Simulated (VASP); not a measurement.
# AcN (F-43m) in VASP: further runs

The runs below take AcN through single point, with PBE.

Everything below comes from runs of VASP 6.6.1. Logs are shortened: lines on timing, memory, paths and dates and some standing lists are left out, and cuts for length are marked.

## 1. Starting point

The structure is cubic, space group F-43m (No. 216). Conventional cell: a = 5.840 Å, b = 5.840 Å, c = 5.840 Å, α = 90.00°, β = 90.00°, γ = 90.00°. Ac (site symmetry -43m) is surrounded by 4 N at 2.53 Å. Around N (site symmetry -43m) lie 4 Ac at 2.53 Å.

The cell comes from a database or a generator and needn't be the stable form of this composition.

## 2. Single point, PBE

INCAR reads:

```
ALGO     = Fast           # electronic algorithm
EDIFF    = 1E-6           # SCF threshold, eV
ENCUT    = 520            # plane-wave cutoff, eV
GGA      = PE             # functional
ISIF     = 2              # what is computed and relaxed
ISMEAR   = 0              # smearing method
LASPH    = T              # aspherical terms in the spheres
LCHARG   = F              # write CHGCAR
LREAL    = F              # projectors in reciprocal space
LWAVE    = F              # write WAVECAR
NBANDS   = 15             # bands
NELM     = 100            # most SCF steps
PREC     = Accurate       # precision mode
SIGMA    = 0.01           # smearing width, eV
```

KPOINTS reads:

```
k-points
0
Gamma
  10 10 10
```

POSCAR reads:

```
AcN
1.0
    0.0000000000      2.9200534394      2.9200534394
    2.9200534394      0.0000000000      2.9200534394
    2.9200534394      2.9200534394      0.0000000000
Ac N
1 1
Direct
    0.0000000000      0.0000000000      0.0000000000
    0.2500000000      0.2500000000      0.2500000000
```

Potentials or basis: VASP PAW PBE potentials, release 64 (Ac, N).

On the command line:

```
> cat potpaw_PBE.64/Ac/POTCAR potpaw_PBE.64/N/POTCAR > POTCAR
> mpirun -np 1 vasp_std > vasp.out
```

OUTCAR:

```text
EDIFF = 1E-6
   ENCUT = 520
   GGA = PE
   ISIF = 2
   ISMEAR = 0
   LASPH = T
   LREAL = F
   NELM = 100
   PREC = Accurate

 ion  position               nearest neighbor table
   1  0.000  0.000  0.000-   2 2.53   2 2.53   2 2.53   2 2.53
   2  0.250  0.250  0.250-   1 2.53   1 2.53   1 2.53   1 2.53

  LATTYP: Found a face centered cubic cell.
 ALAT       =     5.8401068788

  Lattice vectors:

 A1 = (   0.0000000000,   2.9200534394,   2.9200534394)
 A2 = (   2.9200534394,   0.0000000000,   2.9200534394)
 A3 = (   2.9200534394,   2.9200534394,   0.0000000000)

Analysis of symmetry for initial positions (statically):
=====================================================================
 Subroutine PRICEL returns:
 Original cell was already a primitive cell.

 Routine SETGRP: Setting up the symmetry group for a
 face centered cubic supercell.

 Subroutine GETGRP returns: Found 24 space group operations
 (whereof 24 operations were pure point group operations)
 out of a pool of 48 trial point group operations.

The static configuration has the point symmetry T_d .

Analysis of symmetry for dynamics (positions and initial velocities):
=====================================================================
 Subroutine PRICEL returns:
 Original cell was already a primitive cell.

 Routine SETGRP: Setting up the symmetry group for a
 face centered cubic supercell.

 Subroutine GETGRP returns: Found 24 space group operations
 (whereof 24 operations were pure point group operations)
 out of a pool of 48 trial point group operations.

The dynamic configuration has the point symmetry T_d .

 Subroutine INISYM returns: Found 24 space group operations
 (whereof 24 operations are pure point group operations),
 and found     1 'primitive' translations

----------------------------------------------------------------------------------------

                                     Primitive cell

  volume of cell :      49.7969

  direct lattice vectors                    reciprocal lattice vectors
     0.000000000  2.920053439  2.920053439    -0.171229743  0.171229743  0.171229743
     2.920053439  0.000000000  2.920053439     0.171229743 -0.171229743  0.171229743
     2.920053439  2.920053439  0.000000000     0.171229743  0.171229743 -0.171229743

  length of vectors
     4.129579177  4.129579177  4.129579177     0.296578615  0.296578615  0.296578615

  position of ions in fractional coordinates (direct lattice)
[... 85 lines left out ...]
   ISIF   =      2    stress and relaxation
   ISYM   =      2    0-nonsym 1-usesym 2-fastsym
   POTIM  = 0.5000    time-step for ionic-motion
   TEBEG  =    0.0;   TEEND  =   0.0 temperature during run
   PSTRESS=    0.0 pullay stress
   NELECT =      16.0000    total number of electrons
   NUPDOWN=      -1.0000    fix difference up-down
   EMIN   =  10.00;   EMAX   =-10.00  energy-range for DOS
   EFERMI =   0.00;   METHOD = LEGACY
   ISMEAR =     0;   SIGMA  =   0.01  broadening in eV -4-tet -1-fermi 0-gaus
   EFERMI_NEDOS =   21; number of points for ismear=-14 and -15
   IALGO  =     68    algorithm
   IMIX   =      4    mixing-type and parameters
     AMIX     =   0.40;   BMIX     =  1.00
     AMIX_MAG =   1.60;   BMIX_MAG =  1.00
  volume/ion in A,a.u.               =      24.90       168.02
  Fermi-wavevector in a.u.,A,eV,Ry     =   1.121280  2.118912 17.106177  1.257269
  Thomas-Fermi vector in A             =   2.257932
   LORBIT       =      0    0 simple, 1 ext, 2 COOP (PROOUT), +10 PAW based schemes
   GGA     = PE    functional components
   LHFCALC =     F    Hartree Fock is set to
   AEXX    =    0.0000 exact exchange contribution
   IVDW    =     0    specifies the selected vdW correction
   LEPSILON=     F    determine dielectric tensor
   LRPA    =     F    only Hartree local field effects (RPA)
 non-spin polarized calculation
 RMM-DIIS sequential band-by-band and
 Gauss-broadening in eV      SIGMA  =   0.01
  energy-cutoff  :      520.00
  volume of cell :       49.80
 maximum number of plane-waves:      1363
   NGX = 15   NGY = 15   NGZ = 15

 number of electron      16.0000000 magnetization

 Free energy of the ion-electron system (eV)
  ---------------------------------------------------
  ext. energy  EPLUGINS =         0.00000000
  ---------------------------------------------------
  free energy    TOTEN  =       -14.49823477 eV

  energy without entropy =      -14.49823477  energy(sigma->0) =      -14.49823477

 E-fermi :   5.0207     XC(G=0):  -9.5554

 val. band max:        4.9666133251   @ k =   0.5000   0.5000   0.0000
 cond. band min:       5.1700889807   @ k =   0.0000   0.0000   0.0000
 fundamental gap:      0.2034756556
 Fermi energy:         5.0207037011

 k-point     1 :       0.0000    0.0000    0.0000
  band No.  band energies     occupation
      1     -28.4965      2.00000
      2      -7.9679      2.00000
      3      -7.9679      2.00000
      4      -7.9679      2.00000
      5      -6.8858      2.00000
      6       3.0849      2.00000
      7       3.0849      2.00000
      8       3.0849      2.00000
      9       5.1701      0.00000
     10      10.2724      0.00000
     11      10.2724      0.00000
     12      10.2724      0.00000
     13      10.2767      0.00000
     14      10.2767      0.00000
[... 401 lines left out ...]
      2      -9.9179      2.00000
      3      -8.4194      2.00000
      4      -8.3567      2.00000
      5      -5.0186      2.00000
      6       2.4661      2.00000
      7       4.4350      2.00000
      8       4.4446      2.00000
      9       7.0788      0.00000
     10       8.5498      0.00000
     11      10.8404      0.00000
     12      11.3538      0.00000
     13      11.6822      0.00000
     14      12.2479      0.00000
     15      12.4202      0.00000

 [... further k-points ...]
[... 5 lines left out ...]
  --------------------------------------------------------------------------------------
  -------------------------------------------------------------------------------------
  Total       -0.0057539     -0.0057539     -0.0057539      0.0000000      0.0000000      0.0000000
  in kB       -0.1851279     -0.1851279     -0.1851279      0.0000000      0.0000000      0.0000000
  external PRESSURE =      -0.1851279 kB  Pullay stress =       0.0000000 kB

 VOLUME and BASIS-vectors are now :
 -----------------------------------------------------------------------------
  energy-cutoff  :      520.00
  volume of cell :       49.80
      direct lattice vectors                 reciprocal lattice vectors
     0.000000000  2.920053439  2.920053439    -0.171229743  0.171229743  0.171229743
     2.920053439  0.000000000  2.920053439     0.171229743 -0.171229743  0.171229743
     2.920053439  2.920053439  0.000000000     0.171229743  0.171229743 -0.171229743

 POSITION                                       TOTAL-FORCE (eV/Angst)
 -----------------------------------------------------------------------------------
      0.00000      0.00000      0.00000         0.000000      0.000000      0.000000
      1.46003      1.46003      1.46003        -0.000000     -0.000000     -0.000000
 -----------------------------------------------------------------------------------
    total drift:                                0.000000      0.000000      0.000000

  FREE ENERGIE OF THE ION-ELECTRON SYSTEM (eV)
  ---------------------------------------------------
  free  energy   TOTEN  =       -14.4982347664 eV

  energy  without entropy=      -14.4982347664  energy(sigma->0) =      -14.49823477
```

OSZICAR:

```text
N       E                     dE             d eps       ncg     rms          rms(c)
DAV:   1     0.137806658454E+03    0.13781E+03   -0.63627E+03  1410   0.978E+02
DAV:   2    -0.897108391638E+00   -0.13870E+03   -0.13069E+03  1664   0.241E+02
DAV:   3    -0.179150247730E+02   -0.17018E+02   -0.16243E+02  2356   0.871E+01
DAV:   4    -0.185870396136E+02   -0.67201E+00   -0.67071E+00  2295   0.181E+01
[... 23 lines left out ...]
RMM:  28    -0.144982333758E+02   -0.26244E-05   -0.28726E-05  1705   0.192E-02    0.181E-02
RMM:  29    -0.144982333008E+02    0.74993E-07   -0.22625E-05  1768   0.176E-02    0.136E-02
RMM:  30    -0.144982329503E+02    0.35049E-06   -0.14396E-05  1959   0.179E-02    0.787E-03
RMM:  31    -0.144982339717E+02   -0.10215E-05   -0.12781E-05  1526   0.154E-02    0.731E-03
RMM:  32    -0.144982347664E+02   -0.79469E-06   -0.64310E-06  1439   0.113E-02
   1 F= -.14498235E+02 E0= -.14498235E+02  d E =-.665395E-17
```

Run time: 52 s. Hardware: 1 thread of AMD EPYC 9R45 (Zen 5), shared host; peak memory 0.19 GiB.

Results:

```yaml
Free_energy: -14.4982 eV
Pressure: 0.0 GPa
Band_gap_on_the_k_mesh: 0.20 eV, indirect (least direct gap 2.09 eV)
```

Levels at points of the mesh, in eV from the valence-band top:
```csv
k point,band 4,band 5,band 6,band 7,band 8,band 9,band 10,band 11,band 12,band 13
"(0.00, 0.00, 0.00)",-12.93,-11.85,-1.88,-1.88,-1.88,0.20,5.31,5.31,5.31,5.31
"(0.50, 0.00, 0.00)",-13.13,-10.33,-1.32,-1.32,-0.76,2.41,4.40,4.70,4.70,6.75
"(0.50, 0.50, 0.00)",-13.43,-9.82,-2.66,0.00,0.00,2.18,3.48,6.40,6.47,6.47
```

Caveat: spin-orbit coupling is left out, which moves the levels of the heavy elements. A k mesh can miss the band edges.

## 3. Single point, PBE

This run uses another cell than the first one, of 27.01 Å³/atom, 1.085 times its volume.

INCAR reads:

```
  PREC = Accurate
  ENCUT = 520
  EDIFF = 1E-6
  ISMEAR = 0
  SIGMA = 0.1
  LREAL = F
  LASPH = T
  NELM = 100
  ALGO = Normal
  ISIF = 2
  LWAVE = F
  LCHARG = F
  GGA = PE
  NBANDS = 15
```

KPOINTS reads:

```
Automatic mesh
0
Gamma
  6 6 6
```

POSCAR reads:

```
AcN
1.0
    0.0000000000      3.0004912570      3.0004912570
    3.0004912570      0.0000000000      3.0004912570
    3.0004912570      3.0004912570      0.0000000000
Ac N
1 1
Direct
    0.0000000000      0.0000000000      0.0000000000
    0.2500000000      0.2500000000      0.2500000000
```

Potentials or basis: VASP PAW PBE potentials, release 64 (Ac, N).

On the command line:

```
> cat potpaw_PBE.64/Ac/POTCAR potpaw_PBE.64/N/POTCAR > POTCAR
> mpirun -np 1 vasp_std > vasp.out
```

It took 10 s on 1 thread of AMD EPYC 9R45 (Zen 5), shared host; peak memory 0.15 GiB.

It converged, with:

```yaml
Free_energy: -14.4245 eV
Pressure: -5.3 GPa
Band_gap_on_the_k_mesh: 0.19 eV, indirect (least direct gap 1.80 eV)
```

Levels at points of the mesh, in eV from the valence-band top:
```tsv
k point	band 5	band 6	band 7	band 8	band 9	band 10	band 11	band 12
(0.00, 0.00, 0.00)	-11.63	-1.61	-1.61	-1.61	0.19	5.08	5.08	5.21
(0.50, 0.00, 0.00)	-10.40	-1.12	-1.12	-0.82	2.41	4.30	4.57	4.57
(0.50, 0.50, 0.00)	-10.00	-2.36	0.00	0.00	2.06	3.44	6.25	6.25
```

Caveat: spin-orbit coupling is left out, which moves the levels of the heavy elements. Expect the measured gap to be larger: semilocal functionals such as PBE lack the derivative discontinuity.
